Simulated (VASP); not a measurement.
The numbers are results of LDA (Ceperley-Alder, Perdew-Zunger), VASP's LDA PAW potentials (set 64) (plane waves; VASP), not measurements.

The input files of a VASP run:

**INCAR**
```
SYSTEM = MoSe2
PREC = Accurate; ENCUT = 500; LREAL = F
LASPH = T
EDIFF = 1E-6; NELM = 100; ALGO = Normal
LMAXMIX = 4
ISMEAR = 0; SIGMA = 0.05
IBRION = 2; NSW = 40; ISIF = 3
EDIFFG = -0.02; PSTRESS = 300
LWAVE = F; LCHARG = F
```

POSCAR:
```
MoSe2
1
    1.5500186115    -2.6847123400     0.0000000000
    1.5500186115     2.6847123400     0.0000000000
    0.0000000000     0.0000000000    11.6008271809
Mo Se
2 4
Direct
  0.3333330000   0.6666670000   0.2500000000
  0.6666670000   0.3333330000   0.7500000000
  0.3333330000   0.6666670000   0.8945716009
  0.6666670000   0.3333330000   0.3945716009
  0.6666670000   0.3333330000   0.1054283991
  0.3333330000   0.6666670000   0.6054283991
```

KPOINTS:
```
Regular mesh
0
G
  8 8 2
```

POTCAR, in this order: Mo_sv Se (LDA.64 set). Program: vasp_std.

The run wrote:

File OSZICAR:
```
...
DAV:   1     0.478878513465E+03    0.47888E+03   -0.28487E+04  1360   0.157E+03
DAV:   2    -0.186158606220E+02   -0.49749E+03   -0.48713E+03  1459   0.422E+02
DAV:   3    -0.454722971219E+02   -0.26856E+02   -0.26494E+02  1568   0.844E+01
DAV:   4    -0.459911514209E+02   -0.51885E+00   -0.51775E+00  1487   0.110E+01
DAV:   5    -0.460001546768E+02   -0.90033E-02   -0.89998E-02  1507   0.126E+00    0.331E+01
DAV:   6    -0.447333289793E+02    0.12668E+01   -0.82698E+00  1545   0.173E+01    0.100E+01
DAV:   7    -0.445965059437E+02    0.13682E+00   -0.56085E+00  1393   0.114E+01    0.776E+00
DAV:   8    -0.443030539031E+02    0.29345E+00   -0.14589E+00  1453   0.664E+00    0.188E+00
DAV:   9    -0.443077682754E+02   -0.47144E-02   -0.92259E-02  1565   0.146E+00    0.995E-01
DAV:  10    -0.443026589705E+02    0.51093E-02   -0.28949E-02  1529   0.104E+00    0.956E-02
DAV:  11    -0.443027195308E+02   -0.60560E-04   -0.83267E-04  1464   0.170E-01    0.372E-02
DAV:  12    -0.443027141947E+02    0.53361E-05   -0.44243E-05  1476   0.353E-02    0.190E-02
DAV:  13    -0.443027134494E+02    0.74526E-06   -0.18133E-05  1455   0.231E-02    0.105E-02
DAV:  14    -0.443027132238E+02    0.22568E-06   -0.27042E-06  1067   0.106E-02
   1 F= -.26224134E+02 E0= -.26224077E+02  d E =-.262241E+02
       N       E                     dE             d eps       ncg     rms          rms(c)
DAV:   1    -0.508143419535E+02   -0.65116E+01   -0.26447E+02  1310   0.137E+02    0.569E+01
DAV:   2    -0.422525169904E+02    0.85618E+01   -0.41219E+01  1359   0.498E+01    0.797E+00
DAV:   3    -0.410910103742E+02    0.11615E+01   -0.51164E+00  1292   0.118E+01    0.370E+00
DAV:   4    -0.408726826059E+02    0.21833E+00   -0.13528E+00  1335   0.849E+00    0.556E+00
DAV:   5    -0.408597445865E+02    0.12938E-01   -0.87345E-02  1467   0.186E+00    0.232E+00
DAV:   6    -0.408579335999E+02    0.18110E-02   -0.39684E-02  1447   0.954E-01    0.218E-01
DAV:   7    -0.408577375078E+02    0.19609E-03   -0.56894E-03  1450   0.513E-01    0.120E-01
DAV:   8    -0.408576577118E+02    0.79796E-04   -0.45552E-04  1440   0.117E-01    0.642E-02
DAV:   9    -0.408576556879E+02    0.20239E-05   -0.35539E-05  1429   0.413E-02    0.338E-02
DAV:  10    -0.408576555255E+02    0.16241E-06   -0.28258E-06  1122   0.106E-02
   2 F= -.25282691E+02 E0= -.25281282E+02  d E =0.941443E+00
       N       E                     dE             d eps       ncg     rms          rms(c)
DAV:   1    -0.503548031680E+02   -0.94971E+01   -0.15863E+02  1282   0.108E+02    0.263E+01
DAV:   2    -0.465431471462E+02    0.38117E+01   -0.72030E+01  1460   0.548E+01    0.918E+00
DAV:   3    -0.438807699821E+02    0.26624E+01   -0.16413E+01  1344   0.194E+01    0.676E+00
DAV:   4    -0.438108231887E+02    0.69947E-01   -0.12587E+00  1310   0.643E+00    0.179E+00
DAV:   5    -0.437617238898E+02    0.49099E-01   -0.31407E-01  1502   0.333E+00    0.956E-01
DAV:   6    -0.437636615114E+02   -0.19376E-02   -0.21506E-02  1417   0.886E-01    0.349E-01
DAV:   7    -0.437644299670E+02   -0.76846E-03   -0.19046E-03  1432   0.245E-01    0.172E-01
DAV:   8    -0.437644338396E+02   -0.38726E-05   -0.81410E-04  1441   0.136E-01    0.437E-02
DAV:   9    -0.437644400758E+02   -0.62362E-05   -0.58248E-05  1301   0.365E-02    0.128E-02
DAV:  10    -0.437644392287E+02    0.84703E-06   -0.45974E-06  1231   0.122E-02
   3 F= -.26340863E+02 E0= -.26340217E+02  d E =-.116729E+00
       N       E                     dE             d eps       ncg     rms          rms(c)
DAV:   1    -0.437423755659E+02    0.22065E-01   -0.22092E-02  1289   0.125E+00    0.407E-01
DAV:   2    -0.437417209848E+02    0.65458E-03   -0.61694E-03  1416   0.533E-01    0.912E-02
DAV:   3    -0.437415294821E+02    0.19150E-03   -0.16185E-03  1350   0.186E-01    0.523E-02
DAV:   4    -0.437414934621E+02    0.36020E-04   -0.21151E-04  1344   0.979E-02    0.244E-02
DAV:   5    -0.437414946641E+02   -0.12019E-05   -0.20270E-05  1554   0.257E-02    0.264E-02
DAV:   6    -0.437414938499E+02    0.81413E-06   -0.10370E-05  1231   0.149E-02    0.421E-03
DAV:   7    -0.437414937837E+02    0.66180E-07   -0.12242E-06   662   0.859E-03
   4 F= -.26341049E+02 E0= -.26340368E+02  d E =-.116915E+00
       N       E                     dE             d eps       ncg     rms          rms(c)
DAV:   1    -0.436534613976E+02    0.88032E-01   -0.47002E+00  1317   0.147E+01    0.244E+00
DAV:   2    -0.435855882490E+02    0.67873E-01   -0.40509E-01  1378   0.446E+00    0.111E+00
DAV:   3    -0.435722059672E+02    0.13382E-01   -0.51290E-02  1532   0.107E+00    0.631E-01
DAV:   4    -0.435697716573E+02    0.24343E-02   -0.20355E-02  1434   0.958E-01    0.766E-01
DAV:   5    -0.435690310799E+02    0.74058E-03   -0.59392E-03  1466   0.385E-01    0.750E-02
DAV:   6    -0.435689319236E+02    0.99156E-04   -0.95222E-04  1401   0.220E-01    0.467E-02
DAV:   7    -0.435689276853E+02    0.42384E-05   -0.57134E-05  1417   0.384E-02    0.163E-02
DAV:   8    -0.435689266132E+02    0.10721E-05   -0.84269E-06  1290   0.174E-02    0.430E-03
DAV:   9    -0.435689266063E+02    0.69613E-08   -0.23790E-07   704   0.289E-03
   5 F= -.26378560E+02 E0= -.26377445E+02  d E =-.375111E-01
       N       E                     dE             d eps       ncg     rms          rms(c)
DAV:   1    -0.435633427998E+02    0.55838E-02   -0.34608E-03  1324   0.398E-01    0.662E-02
DAV:   2    -0.435632925918E+02    0.50208E-04   -0.31063E-04  1394   0.124E-01    0.307E-02
DAV:   3    -0.435632822634E+02    0.10328E-04   -0.41243E-05  1358   0.301E-02    0.166E-02
DAV:   4    -0.435632803515E+02    0.19119E-05   -0.15892E-05  1441   0.269E-02    0.203E-02
DAV:   5    -0.435632798074E+02    0.54413E-06   -0.34303E-06   991   0.967E-03
   6 F= -.26378585E+02 E0= -.26377455E+02  d E =-.375360E-01
       N       E                     dE             d eps       ncg     rms          rms(c)
DAV:   1    -0.435508622395E+02    0.12418E-01   -0.87747E-01  1247   0.637E+00    0.863E-01
DAV:   2    -0.435405789305E+02    0.10283E-01   -0.12420E-01  1532   0.205E+00    0.580E-01
DAV:   3    -0.435363192797E+02    0.42597E-02   -0.20154E-02  1461   0.772E-01    0.188E-01
DAV:   4    -0.435354902543E+02    0.82903E-03   -0.34284E-03  1395   0.350E-01    0.657E-02
DAV:   5    -0.435354867696E+02    0.34847E-05   -0.14520E-04  1396   0.773E-02    0.323E-02
DAV:   6    -0.435354856619E+02    0.11077E-05   -0.74583E-06  1344   0.147E-02    0.222E-02
DAV:   7    -0.435354849039E+02    0.75795E-06   -0.51807E-06  1172   0.134E-02
   7 F= -.26384492E+02 E0= -.26383142E+02  d E =-.590711E-02
       N       E                     dE             d eps       ncg     rms          rms(c)
DAV:   1    -0.435213512013E+02    0.14134E-01   -0.35440E-01  1247   0.406E+00    0.554E-01
DAV:   2    -0.435167782092E+02    0.45730E-02   -0.51209E-02  1532   0.132E+00    0.372E-01
DAV:   3    -0.435151450183E+02    0.16332E-02   -0.72939E-03  1455   0.471E-01    0.124E-01
DAV:   4    -0.435147761665E+02    0.36885E-03   -0.14193E-03  1388   0.227E-01    0.419E-02
DAV:   5    -0.435147748961E+02    0.12704E-05   -0.62063E-05  1402   0.490E-02    0.227E-02
DAV:   6    -0.435147742954E+02    0.60072E-06   -0.31946E-06  1151   0.916E-03
   8 F= -.26385517E+02 E0= -.26384267E+02  d E =-.693151E-02
       N       E                     dE             d eps       ncg     rms          rms(c)
DAV:   1    -0.435180233353E+02   -0.32484E-02   -0.70472E-03  1247   0.574E-01    0.796E-02
DAV:   2    -0.435179282069E+02    0.95128E-04   -0.10223E-03  1525   0.190E-01    0.539E-02
DAV:   3    -0.435178943013E+02    0.33906E-04   -0.14748E-04  1431   0.669E-02    0.184E-02
DAV:   4    -0.435178860410E+02    0.82603E-05   -0.32237E-05  1388   0.341E-02    0.621E-03
DAV:   5    -0.435178860058E+02    0.35147E-07   -0.12346E-06   855   0.708E-03
   9 F= -.26385537E+02 E0= -.26384281E+02  d E =-.695167E-02
```

File OUTCAR:
```
------------------------ aborting loop because EDIFF is reached ----------------------------------------
  FORCE on cell =-STRESS in cart. coord.  units (eV):
  Direction    XX          YY          ZZ          XY          YZ          ZX
  --------------------------------------------------------------------------------------
  Total       17.2417688     17.2418011     17.2418460      0.0000000      0.0000000     -0.0000000
  in kB      301.9160185    301.9165830    301.9173704      0.0000000      0.0000000     -0.0000000
  external PRESSURE =       1.9166573 kB  Pullay stress =     300.0000000 kB
  volume of cell :       91.50
      direct lattice vectors                 reciprocal lattice vectors
     1.524025517 -2.639692095  0.000000000     0.328078496 -0.189416031 -0.000000000
     1.524025517  2.639692095  0.000000000     0.328078496  0.189416031 -0.000000000
     0.000000000 -0.000000000 11.371839957    -0.000000000 -0.000000000  0.087936517
  FREE ENERGIE OF THE ION-ELECTRON SYSTEM (eV)
  ---------------------------------------------------
  free  energy   TOTEN  =       -43.5178860058 eV

  energy  without entropy=      -43.5153737005  energy(sigma->0) =      -43.51662985
  enthalpy is  TOTEN    =       -26.3855368291 eV   P V=       17.1323491767

 reached required accuracy - stopping structural energy minimisation
```
(Selected blocks of OUTCAR.)

File CONTCAR:
```
MoSe2
   1.00000000000000
     1.5240255167279988   -2.6396920948644556    0.0000000000000000
     1.5240255167279988    2.6396920948644556    0.0000000000000000
     0.0000000000000000   -0.0000000000000000   11.3718399569404518
  Mo              Se
     2     4
Direct
     0.3333330000000032    0.6666669999999968    0.2500000000000000
     0.6666669999999968    0.3333330000000032    0.7500000000000000
     0.3333330000000032    0.6666669999999968    0.8976573307518650
     0.6666669999999968    0.3333330000000032    0.3976573307518649
     0.6666669999999968    0.3333330000000032    0.1023426692481350
     0.3333330000000032    0.6666669999999968    0.6023426692481350
```

Energy and stress use the plane-wave basis of the starting cell.

The compound is MoSe2 in the 2H layered structure. This run relaxes it under an external pressure of 30 GPa. Symmetry was kept, so distortions that lower it aren't found.
